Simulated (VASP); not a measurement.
Computed with PBEsol GGA, VASP's PBE PAW potentials (set 64) (plane waves; VASP).

Gaps are without spin-orbit coupling.

- volume per atom = 27.73 Å³/atom
- band gap (over mesh and band path) = 0.12 eV
- smallest direct gap (over mesh and band path) = 0.12 eV

Task: Which relaxed crystal gives these values?
A) HfO2, Fm-3m (225)
B) CsCdF3, Pm-3m (221)
C) KCl, Fm-3m (225)
D) Pb4Se3S, P4/mmm (123)

Result: D, Pb4Se3S, P4/mmm (123)
